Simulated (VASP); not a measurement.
# Which face does Al expose?

Which face of Al is cheapest, and which holds its electrons hardest?

Method: r2SCAN; plane waves and PAW (Al), in VASP 6.6.1.

Report form: the programs' logs are mostly left out.

### 1. Set-up

Symmetry: Fm-3m, No. 225, cubic system. Conventional cell: a = 4.050 Å, b = 4.050 Å, c = 4.050 Å, α = 90.00°, β = 90.00°, γ = 90.00°. Al has 12 Al at 2.86 Å nearest.

Structure file:

```
Al
1.0
     0.00000    2.02500    2.02500
     2.02500    0.00000    2.02500
     2.02500    2.02500    0.00000
Al
1
Cartesian
  0.0000 0.0000 0.0000
```

### 2. The bulk reference, job relaxation, k-mesh 16×16×16

The bulk crystal is relaxed first, so that the slabs are cut at this functional's lattice.

INCAR reads:

```
SYSTEM = Al
PREC = Accurate
ENCUT = 420
EDIFF = 1E-06
NELM = 120
ISMEAR = 1
SIGMA = 0.15
LREAL = .FALSE.
ALGO = Normal
METAGGA = R2SCAN
LASPH = .TRUE.
NBANDS = 7
LORBIT = 11
LWAVE = .FALSE.
LCHARG = .FALSE.
KPAR = 4
IBRION = 2
NSW = 30
ISIF = 3
EDIFFG = -0.01
POTIM = 0.4
```

POSCAR reads:

```
Al
1.0
    0.0000000000      2.0250000000      2.0250000000
    2.0250000000      0.0000000000      2.0250000000
    2.0250000000      2.0250000000      0.0000000000
Al
1
Direct
    0.0000000000      0.0000000000      0.0000000000
```

KPOINTS reads:

```
Automatic mesh
0
Gamma
16 16 16
0 0 0
```

PAW data sets: Al (PBE family, release 64).

Launch:

```console
$ mpirun -np 4 vasp_std
```

It took 21 s on 4 MPI ranks of AMD EPYC 7R13 (Zen 3), shared host; peak memory 0.39 GiB; 80 s of CPU time.

This run has no spin polarisation. Its electron count is odd, so without a moment it is a metal by construction. The PAW data sets were made with PBE, which is usual practice but a small mismatch for other functionals. The run keeps the 48 symmetry operations of its start, so it cannot find a distortion of lower symmetry.

Relaxation path:

| step | energy less that of the first step (eV) | largest force (eV/Å) | pressure (GPa) | volume (Å³) |
| --- | --- | --- | --- | --- |
| 1 | 0.0000 | 0.0000 | -3.83 | 16.61 |
| 2 | -0.0093 | 0.0000 | 0.08 | 15.86 |

| conventional cell, symmetrised | before | after | change |
| --- | --- | --- | --- |
| a (Å) | 4.050 | 3.988 | -1.5 % |
| b (Å) | 4.050 | 3.988 | -1.5 % |
| c (Å) | 4.050 | 3.988 | -1.5 % |
| volume (Å³/atom) | 16.61 | 15.86 | -4.5 % |

The relaxed structure:

```
Al
1.0
     0.00000    1.99400    1.99400
     1.99400    0.00000    1.99400
     1.99400    1.99400    0.00000
Al
1
Direct
  0.00000 0.00000 0.00000
```

Numbers from this step:

```yaml
electronic_cycles: 18
electrons: 3
free_energy_toten: -6.744 eV
energy_at_zero_smearing: -6.744 eV
fermi_energy: 8.471 eV
metallic: yes
```

The run ended after 2 ionic steps, 0.009 eV below its first step, once forces and stress met EDIFFG = -0.01.

Energy at zero smearing: -6.74367 eV.

### 3. The bulk reference, job self-consistent run, k-mesh 20×20×20

INCAR reads:

```
SYSTEM = Al
PREC = Normal
ENCUT = 320
EDIFF = 1E-06
NELM = 120
ISMEAR = 1
SIGMA = 0.15
LREAL = .FALSE.
ALGO = Normal
METAGGA = R2SCAN
LASPH = .TRUE.
NBANDS = 7
LORBIT = 11
LWAVE = .FALSE.
LCHARG = .FALSE.
KPAR = 4
```

POSCAR reads:

```
Al
1.0
    0.0000000000      1.9940005314      1.9940005314
    1.9940005314      0.0000000000      1.9940005314
    1.9940005314      1.9940005314      0.0000000000
Al
1
Direct
    0.0000000000      0.0000000000      0.0000000000
```

KPOINTS reads:

```
Automatic mesh
0
Gamma
20 20 20
0 0 0
```

Launch:

```console
$ mpirun -np 4 vasp_std
```

Elapsed: 5.8 s, on 4 MPI ranks; peak memory 0.32 GiB.

Numbers from this step:

| Property | Result |
| --- | --- |
| electronic cycles | 11 |
| free energy (TOTEN) | -6.736 eV |
| energy at zero smearing | -6.736 eV |
| Fermi energy | 8.492 eV |

Energy at zero smearing: -6.73614 eV.

The run ends at a pressure of -0.13 GPa.

### 4. Relaxing the slab, 7 atoms, face Al(111)

System of this step: Al(111). The cell holds 7 atoms: 7 Al. Cell: a = 2.820 Å, b = 2.820 Å, c = 28.815 Å, α = 90.0°, β = 90.0°, γ = 60.0°. It derives from Al. 7 layers of fcc Al, cut at this functional's lattice. Vacuum lies along c.

All atoms relax at the fixed cell.

INCAR reads:

```
SYSTEM = Al
PREC = Normal
ENCUT = 320
EDIFF = 1E-05
NELM = 120
ISMEAR = 1
SIGMA = 0.15
LREAL = .FALSE.
ALGO = Normal
METAGGA = R2SCAN
LASPH = .TRUE.
NBANDS = 17
LORBIT = 11
LWAVE = .FALSE.
LCHARG = .FALSE.
KPAR = 4
IBRION = 2
NSW = 40
ISIF = 2
EDIFFG = -0.03
POTIM = 0.4
MAXMIX = 40
```

POSCAR reads:

```
Al
1.0
    2.8199425949      0.0000000000      0.0000000000
    1.4099712974      2.4421419244      0.0000000000
    0.0000000000      0.0000000000     28.8148409228
Al
7
Direct
    0.0000000000      0.0000000000      0.2602825400
    0.3333333300      0.3333333300      0.3401883600
    0.6666666700      0.6666666700      0.4200941800
    0.0000000000      0.0000000000      0.5000000000
    0.3333333300      0.3333333300      0.5799058200
    0.6666666700      0.6666666700      0.6598116400
    0.0000000000      0.0000000000      0.7397174600
```

KPOINTS reads:

```
Automatic mesh
0
Gamma
12 12 1
0 0 0
```

Launch:

```console
$ mpirun -np 4 vasp_std
```

Run time: 34 s. Hardware: 4 MPI ranks; peak memory 0.57 GiB.

The run keeps the 12 symmetry operations of its start, so it cannot find a distortion of lower symmetry.

Relaxation path:

| step | energy less that of the first step (eV) | largest force (eV/Å) |
| --- | --- | --- |
| 1 | 0.0000 | 0.1436 |
| 2 | -0.0020 | 0.0871 |
| 3 | -0.0030 | 0.0180 |

The atoms that moved most (Å):

| atom | dx | dy | dz | length |
| --- | --- | --- | --- | --- |
| Al6 | 0.000 | 0.000 | -0.014 | 0.014 |
| Al2 | 0.000 | 0.000 | 0.014 | 0.014 |
| Al1 | 0.000 | 0.000 | -0.007 | 0.007 |
| Al7 | 0.000 | 0.000 | 0.007 | 0.007 |
| Al5 | 0.000 | 0.000 | 0.007 | 0.007 |
| Al3 | 0.000 | 0.000 | -0.007 | 0.007 |

The relaxed structure:

```
Al
1.0
     2.81994    0.00000    0.00000
     1.40997    2.44214    0.00000
     0.00000    0.00000   28.81484
Al
7
Direct
  0.00000 0.00000 0.26002
  0.33333 0.33333 0.34066
  0.66667 0.66667 0.41986
  0.00000 0.00000 0.50000
  0.33333 0.33333 0.58014
  0.66667 0.66667 0.65934
  0.00000 0.00000 0.73998
```

Numbers from this step:

- electronic cycles: 31
- electrons: 21
- free energy (TOTEN): -46.36 eV
- energy at zero smearing: -46.37 eV
- Fermi energy: 2.905 eV

The run ended after 3 ionic steps, 0.003 eV below its first step, once the forces on the free atoms met EDIFFG = -0.03.

### 5. Vacuum level and density of states, 7 atoms, face Al(111)

A static run writes the electrostatic potential without exchange and correlation (LVHAR), which is flat in the vacuum and gives the level to count from. The dipole correction cancels the field that unlike faces would set up across the vacuum.

INCAR reads:

```
SYSTEM = Al
PREC = Normal
ENCUT = 320
EDIFF = 1E-06
NELM = 120
ISMEAR = 1
SIGMA = 0.15
LREAL = .FALSE.
ALGO = Normal
METAGGA = R2SCAN
LASPH = .TRUE.
NBANDS = 17
LORBIT = 11
LWAVE = .FALSE.
LCHARG = .TRUE.
KPAR = 4
IDIPOL = 3
LDIPOL = .TRUE.
DIPOL = 0.5 0.5 0.5
LVHAR = .TRUE.
LVACPOTAV = .TRUE.
NEDOS = 1500
```

POSCAR reads:

```
Al
1.0
    2.8199425949      0.0000000000      0.0000000000
    1.4099712974      2.4421419244      0.0000000000
    0.0000000000      0.0000000000     28.8148409228
Al
7
Direct
    0.0000000000      0.0000000000      0.2600233881
    0.3333333300      0.3333333300      0.3406576417
    0.6666666700      0.6666666700      0.4198634633
    0.0000000000      0.0000000000      0.5000000000
    0.3333333300      0.3333333300      0.5801365367
    0.6666666700      0.6666666700      0.6593423583
    0.0000000000      0.0000000000      0.7399766119
```

KPOINTS is that of step 4.

Launch:

```console
$ mpirun -np 4 vasp_std
```

Elapsed: 27 s, on 4 MPI ranks; peak memory 0.54 GiB.

This step gave:

| Property | Result |
| --- | --- |
| electronic cycles | 26 |
| Fermi energy | 2.906 eV |
| dipole moment | 0, 0, 0 e·Å |
| vacuum levels | 7.017, 7.017 eV |
| work functions of the upper and lower face | 4.111, 4.111 eV |

The planar average of the electrostatic potential oscillates, so the rows of the table below give means over windows of 2.29 Å about each position, cut where the curve ends. Its maxima inside the range that stand out by 2 % of the span (Å: eV): 8.7: -0.571, 11.0: -0.745, 13.3: -0.625, 15.6: -0.625, 17.8: -0.745, 20.1: -0.571. Its minima: 7.5: -18.5, 9.8: -18.7, 12.1: -18.6, 14.4: -18.6, 16.7: -18.6, 19.0: -18.7, 21.3: -18.5.

Zero at the Fermi level. Planar average of the electrostatic potential against height; means over each step:

| height (Å) | planar average of the electrostatic potential (eV) |
| --- | --- |
| 1.15 | 4.11 |
| 3.44 | 4.11 |
| 5.72 | 2.28 |
| 8.02 | -8.28 |
| 10.30 | -8.42 |
| 12.59 | -8.33 |
| 14.88 | -8.31 |
| 17.18 | -8.40 |
| 19.46 | -8.32 |
| 21.75 | -7.44 |
| 24.04 | 3.94 |
| 26.34 | 4.11 |
| 28.62 | 4.11 |

Density of states in the PAW spheres, an atom over height of the layer and energy from the Fermi level.

Ten even steps from '0' (0.025 states/eV) to '9' (0.133 states/eV), each cell a mean:
```
7533357
6556556
6645466
9898989
4433344
7555557
3223223
8889888
4542454
5576755
6466646
6645466
5546455
2330332
8787878
3335333
3312133
4343434
4442444
3445443
4224224
1210121
```
Columns: height of the layer (Å) from 7.5 to 21.3; rows upwards: energy from the Fermi level (eV) from -7.9 to 0.5.

Valence density in the ca plane at fractional y = 0.000, with atoms of Al within 0.2 Å of it. It is the smooth field of the valence electrons, not physical close to the nuclei.

Ten even steps from '0' (0.00 e/Å³) to '9' (0.22 e/Å³), each cell a mean:
```
76667999996226999997666899999522553100000000
87778999998778999998777899999877753100000000
99899999889999889999989999888999752100000000
99999998888998788999999998887899742100000000
99999998889998888999999999888899742100000000
98889999889889889999888999988888752100000000
87678999997447999998767899999744653100000000
76567899995116999987656789999501553100000000
```
Columns run along c (16.0 Å, from fractional 0.36 to 0.91 of the cell), rows up along a (2.8 Å). Atoms in or near the plane, at fractional coordinates: Al at (0.50, 0.00), Al at (0.74, 0.00).

The map of layer states is cut here 0.5 eV above the Fermi level, so it leaves out the states above that.

The vacuum level lies 4.11 eV above the Fermi level at the upper face; both faces agree, as the slab has next to no dipole.

The program found no field-free point at its default tolerance, but its printed level agrees with the flat part of the planar average.

On this mesh the fine structure of the density of states is sampling noise, and high empty states may be cut by the number of bands.

### 6. Relaxing the slab, 7 atoms, face Al(100)

INCAR reads:

```
SYSTEM = Al
PREC = Normal
ENCUT = 320
EDIFF = 1E-05
NELM = 120
ISMEAR = 1
SIGMA = 0.15
LREAL = .FALSE.
ALGO = Normal
METAGGA = R2SCAN
LASPH = .TRUE.
NBANDS = 17
LORBIT = 11
LWAVE = .FALSE.
LCHARG = .FALSE.
KPAR = 4
IBRION = 2
NSW = 40
ISIF = 2
EDIFFG = -0.03
POTIM = 0.4
MAXMIX = 40
```

POSCAR reads:

```
Al
1.0
    2.8199425949      0.0000000000      0.0000000000
    0.0000000000      2.8199425949      0.0000000000
    0.0000000000      0.0000000000     26.9640031884
Al
7
Direct
    0.0000000000      0.0000000000      0.2781486100
    0.5000000000      0.5000000000      0.3520990700
    0.0000000000      0.0000000000      0.4260495400
    0.5000000000      0.5000000000      0.5000000000
    0.0000000000      0.0000000000      0.5739504600
    0.5000000000      0.5000000000      0.6479009300
    0.0000000000      0.0000000000      0.7218513900
```

KPOINTS reads:

```
Automatic mesh
0
Gamma
11 11 1
0 0 0
```

Launch:

```console
$ mpirun -np 4 vasp_std
```

It took 35 s on 4 MPI ranks; peak memory 0.58 GiB.

The run keeps the 16 symmetry operations of its start, so it cannot find a distortion of lower symmetry.

The steps of the relaxation:

| step | energy less that of the first step (eV) | largest force (eV/Å) |
| --- | --- | --- |
| 1 | 0.0000 | 0.0910 |
| 2 | -0.0006 | 0.0681 |
| 3 | -0.0014 | 0.0109 |

The atoms that moved most (Å):

| atom | dx | dy | dz | length |
| --- | --- | --- | --- | --- |
| Al3 | 0.000 | 0.000 | 0.013 | 0.013 |
| Al5 | 0.000 | 0.000 | -0.013 | 0.013 |
| Al2 | 0.000 | 0.000 | -0.005 | 0.005 |
| Al6 | 0.000 | 0.000 | 0.005 | 0.005 |

Final coordinates:

```xyz
7
Lattice="2.8199 0.0000 0.0000 0.0000 2.8199 0.0000 0.0000 0.0000 26.9640" Properties=species:S:1:pos:R:3
Al    0.0000    0.0000    7.4992
Al    1.4100    1.4100    9.4888
Al    0.0000    0.0000   11.5012
Al    1.4100    1.4100   13.4820
Al    0.0000    0.0000   15.4628
Al    1.4100    1.4100   17.4752
Al    0.0000    0.0000   19.4648
```

This step gave:

| Quantity | Value |
| --- | --- |
| electronic cycles | 31 |
| free energy (TOTEN) | -46.03 eV |
| energy at zero smearing | -46.03 eV |
| Fermi energy | 2.371 eV |

The run ended after 3 ionic steps, 0.001 eV below its first step, once the forces on the free atoms met EDIFFG = -0.03.

### 7. Potential and states of the slab, 7 atoms, face Al(100)

INCAR reads:

```
SYSTEM = Al
PREC = Normal
ENCUT = 320
EDIFF = 1E-06
NELM = 120
ISMEAR = 1
SIGMA = 0.15
LREAL = .FALSE.
ALGO = Normal
METAGGA = R2SCAN
LASPH = .TRUE.
NBANDS = 17
LORBIT = 11
LWAVE = .FALSE.
LCHARG = .TRUE.
KPAR = 4
IDIPOL = 3
LDIPOL = .TRUE.
DIPOL = 0.5 0.5 0.5
LVHAR = .TRUE.
LVACPOTAV = .TRUE.
NEDOS = 1500
```

POSCAR reads:

```
Al
1.0
    2.8199425949      0.0000000000      0.0000000000
    0.0000000000      2.8199425949      0.0000000000
    0.0000000000      0.0000000000     26.9640031884
Al
7
Direct
    0.0000000000      0.0000000000      0.2781187747
    0.5000000000      0.5000000000      0.3519044658
    0.0000000000      0.0000000000      0.4265395024
    0.5000000000      0.5000000000      0.5000000000
    0.0000000000      0.0000000000      0.5734604976
    0.5000000000      0.5000000000      0.6480955342
    0.0000000000      0.0000000000      0.7218812253
```

KPOINTS is that of step 6.

Launch:

```console
$ mpirun -np 4 vasp_std
```

It took 32 s on 4 MPI ranks; peak memory 0.55 GiB; 1.8 min of CPU time.

This step gave:

```
electronic cycles                          : 24
vacuum levels                              : 6.645, 6.645 eV
work functions of the upper and lower face : 4.274, 4.274 eV
```

The planar average of the electrostatic potential oscillates, so the rows of the table below give means over windows of 2.02 Å about each position, cut where the curve ends. Its maxima inside the range that stand out by 2 % of the span (Å: eV): 8.5: -2.39, 10.4: -2.28, 12.5: -2.41, 14.5: -2.41, 16.5: -2.28, 18.4: -2.39. Its minima: 7.5: -15.7, 9.4: -15.8, 11.5: -15.9, 13.5: -15.9, 15.5: -15.9, 17.5: -15.8, 19.4: -15.7.

Zero at the Fermi level. Planar average of the electrostatic potential against height; means over each step:

height (Å), planar average of the electrostatic potential (eV) and a bar from the least value:
```
     1.01        4.3 ##############################
     3.03        4.3 ##############################
     5.05        4.0 #############################
     7.07       -6.8 ####
     9.09       -8.4 
    11.11       -8.4 
    13.13       -8.5 
    15.15       -8.4 
    17.17       -8.4 
    19.19       -8.2 #
    21.21        2.8 ###########################
    23.23        4.3 ##############################
    25.25        4.3 ##############################
```

Density of states in the PAW spheres, an atom over height of the layer and energy from the Fermi level.

Values in states/eV, 22 rows by 7 columns, each cell a mean:
```
0.084 0.059 0.070 0.092 0.070 0.059 0.084
0.170 0.123 0.109 0.139 0.109 0.123 0.170
0.082 0.060 0.061 0.070 0.061 0.060 0.082
0.089 0.080 0.074 0.054 0.074 0.080 0.089
0.127 0.102 0.118 0.089 0.118 0.102 0.127
0.123 0.087 0.108 0.118 0.108 0.087 0.123
0.112 0.092 0.078 0.080 0.078 0.092 0.112
0.106 0.084 0.072 0.087 0.072 0.084 0.106
0.095 0.091 0.072 0.088 0.072 0.091 0.095
0.104 0.091 0.097 0.072 0.097 0.091 0.104
0.099 0.090 0.094 0.082 0.094 0.090 0.099
0.091 0.081 0.100 0.110 0.100 0.081 0.091
0.056 0.067 0.059 0.070 0.059 0.067 0.056
0.074 0.071 0.065 0.069 0.065 0.071 0.074
0.092 0.091 0.082 0.073 0.082 0.091 0.092
0.073 0.075 0.091 0.083 0.091 0.075 0.073
0.059 0.068 0.058 0.064 0.058 0.068 0.059
0.072 0.065 0.075 0.080 0.075 0.065 0.072
0.076 0.070 0.076 0.080 0.076 0.070 0.076
0.043 0.036 0.041 0.038 0.041 0.036 0.043
0.065 0.089 0.075 0.065 0.075 0.089 0.065
0.070 0.063 0.088 0.110 0.088 0.063 0.070
```
Columns: height of the layer (Å) from 7.5 to 19.5; rows upwards: energy from the Fermi level (eV) from -7.9 to 0.5.

Valence density in the ca plane at fractional y = 0.000, with atoms of Al within 0.2 Å of it. It is the smooth field of the valence electrons, not physical close to the nuclei.

Ten even steps from '0' (0.00 e/Å³) to '9' (0.22 e/Å³), each cell a mean:
```
87666885227976668852378766688522663100000000
98777898679987778986799877789877753100000000
98888899999988889999999888899999742100000000
99999899999999999999998899999999642100000000
99998899999999999999999889999999742100000000
98877899889988789998899877889988752100000000
87666897448976678964588766788644653100000000
87656784016876568840168765677401563100000000
```
Columns run along c (16.0 Å, from fractional 0.31 to 0.91 of the cell), rows up along a (2.8 Å). Atoms in or near the plane, at fractional coordinates: Al at (0.43, 0.00), Al at (0.57, 0.00), Al at (0.72, 0.00).

The map of layer states is cut here 0.5 eV above the Fermi level, so it leaves out the states above that.

The vacuum level lies 4.27 eV above the Fermi level at the upper face; both faces agree, as the slab has next to no dipole.

The program found no field-free point at its default tolerance, but its printed level agrees with the flat part of the planar average.

On this mesh the fine structure of the density of states is sampling noise, and high empty states may be cut by the number of bands.

(Continued in part 2 of 2.)

[Lines on the potential files, build, host, timing and source positions are cut from VASP's logs without a mark.]

[Logs are printed without paths, hosts, clocks, repeated set-up lines and the standing remarks that a program may print on its own settings, such as how far it seeks lower states.]

[Hosts, paths, dates, database ids (printed as entryN), source tags and the programs' standing remarks are cut or masked in the printed files.]

[Runs that stopped without an error message from VASP are left out.]

[In band tables of VASP the shares of atoms and orbitals are scaled to a sum of 1 inside the atoms' spheres.]
